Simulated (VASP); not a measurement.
# CeZrO3 (Pm-3m) in VASP: single point with r2SCAN

Aim: the single point of CeZrO3 with r2SCAN.

All numbers are computed with VASP 6.6.1; they aren't measurements. Logs are shortened: lines on timing, memory, paths and dates and some standing lists are left out, and cuts for length are marked.

### Step 1. The cell of the first run

Symmetry: Pm-3m, No. 221, cubic system. Conventional cell: a = 3.930 Å, b = 3.930 Å, c = 3.930 Å, α = 90.00°, β = 90.00°, γ = 90.00°. Within 2.6 Å of O (site symmetry 4/mmm) lie 2 Zr at 1.97 Å. Within 2.6 Å of Zr (site symmetry m-3m) lie 6 O at 1.97 Å. Within 3.7 Å of Ce (site symmetry m-3m) lie 12 O at 2.78 Å and 8 Zr at 3.40 Å.

### Step 2. Single point, r2SCAN

Contents of POSCAR:

```
CeZrO3
1.0
    3.9303210000      0.0000000000      0.0000000000
    0.0000000000      3.9303210000      0.0000000000
    0.0000000000      0.0000000000      3.9303210000
O Zr Ce
3 1 1
Direct
    0.5000000000      0.5000000000      0.0000000000
    0.0000000000      0.5000000000      0.5000000000
    0.5000000000      0.0000000000      0.5000000000
    0.5000000000      0.5000000000      0.5000000000
    0.0000000000      0.0000000000      0.0000000000
```

Contents of INCAR.step1:

```
ALGO = Normal ; EDIFF = 1E-5
ENCUT = 800 ; GGA = PE
GGA_COMPAT = False ; ISMEAR = -1
LASPH = True ; LCHARG = False
LMAXMIX = 6 ; LREAL = False
LWAVE = True ; NBANDS = 29
NELM = 200 ; PREC = Accurate
SIGMA = 0.1
```

Contents of INCAR.step2:

```
ALGO = Normal ; EDIFF = 1E-6
ENCUT = 800 ; GGA_COMPAT = False
ISIF = 2 ; ISMEAR = -1
ISTART = 1 ; LASPH = True
LCHARG = True ; LELF = True
LMAXMIX = 6 ; LMIXTAU = True
LREAL = False ; LVHAR = True
LWAVE = False ; METAGGA = R2SCAN
NBANDS = 29 ; NELM = 200
PREC = Accurate ; SIGMA = 0.1
```

Contents of KPOINTS:

```
k-points
0
Gamma
  6 6 6
```

Potentials or basis: VASP PAW PBE potentials, release 64 (O, Zr_sv, Ce).

The run is started by

```console
> cat potpaw_PBE.64/O/POTCAR potpaw_PBE.64/Zr_sv/POTCAR potpaw_PBE.64/Ce/POTCAR > POTCAR
> cp INCAR.step1 INCAR
> mpirun -np 1 vasp_std > vasp.out
> cp INCAR.step2 INCAR
> mpirun -np 1 vasp_std > vasp.out
```

OUTCAR:

```text
EDIFF = 1E-6
   ENCUT = 800
   ISIF = 2
   ISMEAR = -1
   ISTART = 1
   LASPH = True
   LREAL = False
   METAGGA = R2SCAN
   NELM = 200
   PREC = Accurate

 ion  position               nearest neighbor table
   1  0.500  0.500  0.000-   4 1.97   4 1.97
   2  0.000  0.500  0.500-   4 1.97   4 1.97
   3  0.500  0.000  0.500-   4 1.97   4 1.97
   4  0.500  0.500  0.500-   1 1.97   2 1.97   3 1.97   1 1.97   3 1.97   2 1.97   5 3.40   5 3.40
                             5 3.40   5 3.40   5 3.40   5 3.40   5 3.40   5 3.40
   5  0.000  0.000  0.000-   4 3.40   4 3.40   4 3.40   4 3.40   4 3.40   4 3.40   4 3.40   4 3.40

  LATTYP: Found a simple cubic cell.
 ALAT       =     3.9303210000

  Lattice vectors:

 A1 = (   3.9303210000,   0.0000000000,   0.0000000000)
 A2 = (   0.0000000000,   3.9303210000,   0.0000000000)
 A3 = (   0.0000000000,   0.0000000000,   3.9303210000)

Analysis of symmetry for initial positions (statically):
=====================================================================
 Subroutine PRICEL returns:
 Original cell was already a primitive cell.

 Routine SETGRP: Setting up the symmetry group for a
 simple cubic supercell.

 Subroutine GETGRP returns: Found 48 space group operations
 (whereof 48 operations were pure point group operations)
 out of a pool of 48 trial point group operations.

The static configuration has the point symmetry O_h .

Analysis of symmetry for dynamics (positions and initial velocities):
=====================================================================
 Subroutine PRICEL returns:
 Original cell was already a primitive cell.

 Routine SETGRP: Setting up the symmetry group for a
 simple cubic supercell.

 Subroutine GETGRP returns: Found 48 space group operations
 (whereof 48 operations were pure point group operations)
 out of a pool of 48 trial point group operations.

The dynamic configuration has the point symmetry O_h .

 Subroutine INISYM returns: Found 48 space group operations
 (whereof 48 operations are pure point group operations),
 and found     1 'primitive' translations

----------------------------------------------------------------------------------------

                                     Primitive cell

  volume of cell :      60.7133

  direct lattice vectors                    reciprocal lattice vectors
     3.930321000  0.000000000  0.000000000     0.254432144  0.000000000  0.000000000
     0.000000000  3.930321000  0.000000000     0.000000000  0.254432144  0.000000000
     0.000000000  0.000000000  3.930321000     0.000000000  0.000000000  0.254432144

  length of vectors
     3.930321000  3.930321000  3.930321000     0.254432144  0.254432144  0.254432144

  position of ions in fractional coordinates (direct lattice)
     0.500000000  0.500000000  0.000000000
     0.000000000  0.500000000  0.500000000
     0.500000000  0.000000000  0.500000000
     0.500000000  0.500000000  0.500000000
     0.000000000  0.000000000  0.000000000

  ion indices of the primitive-cell ions
   primitive index   ion index
                 1           1
                 2           2
                 3           3
                 4           4
                 5           5

----------------------------------------------------------------------------------------

 KPOINTS: k-points

Automatic generation of k-mesh.
 Grid dimensions read from file:
 generate k-points for:    6    6    6

 Generating k-lattice:

  Cartesian coordinates                     Fractional coordinates (reciprocal lattice)
     0.042405357  0.000000000  0.000000000     0.166666667  0.000000000  0.000000000
     0.000000000  0.042405357  0.000000000     0.000000000  0.166666667  0.000000000
     0.000000000  0.000000000  0.042405357     0.000000000  0.000000000  0.166666667

  Length of vectors
     0.042405357  0.042405357  0.042405357

  Shift w.r.t. Gamma in fractional coordinates (k-lattice)
     0.000000000  0.000000000  0.000000000

 Subroutine IBZKPT returns following result:
 ===========================================

 Found     20 irreducible k-points:

 Following reciprocal coordinates:
            Coordinates               Weight
  0.000000  0.000000  0.000000      1.000000
  0.166667  0.000000  0.000000      6.000000
  0.333333  0.000000  0.000000      6.000000
  0.500000  0.000000  0.000000      3.000000
  0.166667  0.166667  0.000000     12.000000
  0.333333  0.166667  0.000000     24.000000
[... 12 lines left out ...]
  0.500000  0.500000  0.333333      6.000000
  0.500000  0.500000  0.500000      1.000000
   k-points           NKPTS =     20   k-points in BZ     NKDIM =     20   number of bands    NBANDS=     29
   number of dos      NEDOS =    301   number of ions     NIONS =      5
   total plane-waves  NPLWV =  46656
   dimension x,y,z NGX =    36 NGY =   36 NGZ =   36
   dimension x,y,z NGXF=    72 NGYF=   72 NGZF=   72
   ions per type =               3   1   1
   NGX,Y,Z   is equivalent  to a cutoff of  15.23, 15.23, 15.23 a.u.
   NGXF,Y,Z  is equivalent  to a cutoff of  30.45, 30.45, 30.45 a.u.
 SYSTEM =  unknown system
   PREC   = accura    normal or accurate (medium, high low for compatibility)
   ISTART =      1    job   : 0-new  1-cont  2-samecut
   ICHARG =      0    charge: 1-file 2-atom 10-const
   ISPIN  =      1    spin polarized calculation?
   LNONCOLLINEAR =      F non collinear calculations
   LSORBIT =      F    spin-orbit coupling
   LASPH  =      T    aspherical Exc in radial PAW
   ENCUT  =  800.0 eV  58.80 Ry    7.67 a.u.   9.06  9.06  9.06*2*pi/ulx,y,z
   NELM   =    200;   NELMIN=  2; NELMDL=  0     # of ELM steps
   EDIFF  = 0.1E-05   stopping-criterion for ELM
   LREAL  =      F    real-space projection
   EDIFFG = 0.1E-04   stopping-criterion for IOM
   NSW    =      0    number of steps for IOM
   IBRION =     -1    ionic relax: 0-MD 1-quasi-New 2-CG
   NFREE  =      0    steps in history (QN), initial steepest desc. (CG)
   ISIF   =      2    stress and relaxation
   ISYM   =      2    0-nonsym 1-usesym 2-fastsym
   POTIM  = 0.5000    time-step for ionic-motion
   TEBEG  =    0.0;   TEEND  =   0.0 temperature during run
   PSTRESS=    0.0 pullay stress
   NELECT =      42.0000    total number of electrons
   NUPDOWN=      -1.0000    fix difference up-down
   EMIN   =  10.00;   EMAX   =-10.00  energy-range for DOS
   EFERMI =   0.00;   METHOD = LEGACY
   ISMEAR =    -1;   SIGMA  =   0.10  broadening in eV -4-tet -1-fermi 0-gaus
   EFERMI_NEDOS =   21; number of points for ismear=-14 and -15
   IALGO  =     38    algorithm
   IMIX   =      4    mixing-type and parameters
     AMIX     =   0.40;   BMIX     =  1.00
     AMIX_MAG =   1.60;   BMIX_MAG =  1.00
  volume/ion in A,a.u.               =      12.14        81.94
  Fermi-wavevector in a.u.,A,eV,Ry     =   1.447871  2.736080 28.522312  2.096331
  Thomas-Fermi vector in A             =   2.565777
   LORBIT       =      0    0 simple, 1 ext, 2 COOP (PROOUT), +10 PAW based schemes
   METAGGA = R2SCAN    functional components
   LHFCALC =     F    Hartree Fock is set to
   AEXX    =    0.0000 exact exchange contribution
   IVDW    =     0    specifies the selected vdW correction
   LEPSILON=     F    determine dielectric tensor
   LRPA    =     F    only Hartree local field effects (RPA)
 non-spin polarized calculation
  energy-cutoff  :      800.00
  volume of cell :       60.71
 maximum number of plane-waves:      3136
   NGX = 19   NGY = 19   NGZ = 19

 number of electron      42.0000007 magnetization

 Free energy of the ion-electron system (eV)
  ---------------------------------------------------
  ext. energy  EPLUGINS =         0.00000000
  ---------------------------------------------------
  free energy    TOTEN  =       -86.69444781 eV

  energy without entropy =      -86.42807416  energy(sigma->0) =      -86.56126099

 E-fermi :  11.5918     XC(G=0): -12.7023

 val. band max:       11.5789398804   @ k =   0.1667   0.0000   0.0000
 cond. band min:      11.5948698167   @ k =   0.1667   0.1667   0.0000
 fundamental gap:      0.0159299363
 Fermi energy:        11.5918054915

 k-point     1 :       0.0000    0.0000    0.0000
  band No.  band energies     occupation
      1     -39.6705      2.00000
      2     -25.4088      2.00000
      3     -17.5403      2.00000
      4     -17.5403      2.00000
      5     -17.5403      2.00000
      6     -11.0167      2.00000
[... 21 lines left out ...]
     28      12.1611      0.00672
     29      12.1611      0.00672

 k-point     2 :       0.1667    0.0000    0.0000
  band No.  band energies     occupation
      1     -39.6673      2.00000
      2     -25.4006      2.00000
      3     -17.7538      2.00000
      4     -17.5343      2.00000
      5     -17.5343      2.00000
      6     -11.1573      2.00000
[... 21 lines left out ...]
     28      12.1957      0.00476
     29      12.2875      0.00190

 k-point     3 :       0.3333    0.0000    0.0000
  band No.  band energies     occupation
      1     -39.6610      2.00000
      2     -25.3841      2.00000
      3     -18.1227      2.00000
      4     -17.5223      2.00000
      5     -17.5223      2.00000
      6     -11.4764      2.00000
[... 21 lines left out ...]
     28      12.4658      0.00032
     29      12.9760      0.00000

 k-point     4 :       0.5000    0.0000    0.0000
  band No.  band energies     occupation
      1     -39.6578      2.00000
      2     -25.3759      2.00000
      3     -18.2857      2.00000
      4     -17.5162      2.00000
      5     -17.5162      2.00000
      6     -11.6207      2.00000
[... 469 lines left out ...]
     28      13.4718      0.00000
     29      13.5251      0.00000

 k-point    19 :       0.5000    0.5000    0.3333
  band No.  band energies     occupation
      1     -39.6361      2.00000
      2     -25.3010      2.00000
      3     -18.2903      2.00000
      4     -18.2903      2.00000
      5     -18.1088      2.00000
      6      -9.2868      2.00000
[... 21 lines left out ...]
     28      13.0924      0.00000
     29      13.4976      0.00000

 k-point    20 :       0.5000    0.5000    0.5000
  band No.  band energies     occupation
      1     -39.6331      2.00000
      2     -25.2920      2.00000
      3     -18.2797      2.00000
      4     -18.2797      2.00000
      5     -18.2797      2.00000
      6      -8.6892      2.00000
[... 21 lines left out ...]
     28      12.8830      0.00000
     29      12.8830      0.00000

------------------------ aborting loop because EDIFF is reached ----------------------------------------

  FORCE on cell =-STRESS in cart. coord.  units (eV):
  Direction    XX          YY          ZZ          XY          YZ          ZX
  --------------------------------------------------------------------------------------
  -------------------------------------------------------------------------------------
  Total       14.3739327     14.3739327     14.3739327      0.0000000     -0.0000000      0.0000000
  in kB      379.3168396    379.3168396    379.3168396      0.0000000     -0.0000000      0.0000000
  external PRESSURE =     379.3168396 kB  Pullay stress =       0.0000000 kB

 VOLUME and BASIS-vectors are now :
 -----------------------------------------------------------------------------
  energy-cutoff  :      800.00
  volume of cell :       60.71
      direct lattice vectors                 reciprocal lattice vectors
     3.930321000  0.000000000  0.000000000     0.254432144  0.000000000  0.000000000
     0.000000000  3.930321000  0.000000000     0.000000000  0.254432144  0.000000000
     0.000000000  0.000000000  3.930321000     0.000000000  0.000000000  0.254432144

 POSITION                                       TOTAL-FORCE (eV/Angst)
 -----------------------------------------------------------------------------------
      1.96516      1.96516      0.00000         0.000000      0.000000      0.000000
      0.00000      1.96516      1.96516         0.000000      0.000000      0.000000
      1.96516      0.00000      1.96516         0.000000      0.000000      0.000000
      1.96516      1.96516      1.96516         0.000000      0.000000      0.000000
      0.00000      0.00000      0.00000         0.000000      0.000000      0.000000
 -----------------------------------------------------------------------------------
    total drift:                                0.000000      0.000000      0.000000

  FREE ENERGIE OF THE ION-ELECTRON SYSTEM (eV)
  ---------------------------------------------------
  free  energy   TOTEN  =       -86.6944478096 eV

  energy  without entropy=      -86.4280741640  energy(sigma->0) =      -86.56126099
```

Run time: 3.9 min. Hardware: 1 thread of Intel Xeon (Emerald Rapids), shared host; peak memory 0.28 GiB.

What came out:

```yaml
Free_energy: -86.6944 eV
Pressure: 37.9 GPa
Band_gap_on_the_k_mesh: zero (bands 21 and 22 overlap by 0.96 eV)
```

Levels at points of the mesh, in eV from the Fermi level:
```csv
k point,band 17,band 18,band 19,band 20,band 21,band 22,band 23,band 24
"(0.00, 0.00, 0.00)",-6.32,-4.62,-4.62,-4.62,-0.69,-0.69,-0.69,-0.59
"(0.50, 0.00, 0.00)",-7.14,-7.12,-4.70,-4.70,-0.58,0.15,0.49,0.49
"(0.50, 0.50, 0.00)",-6.23,-6.23,-5.02,-4.86,0.20,0.20,0.22,0.50
"(0.50, 0.50, 0.50)",-8.19,-4.97,-4.97,-4.97,0.27,0.27,0.27,0.35
```

Caveat: the cell stands under pressure; the PAW data sets were made with another functional, which shifts forces and pressure a little; spin-orbit coupling is left out, which moves the levels of the heavy elements; the run has no spin polarisation; semilocal functionals describe open f shells poorly, which spoils levels, moments and volumes. Spin polarisation is off, so any magnetic state and its effect on volume and gap are missing.
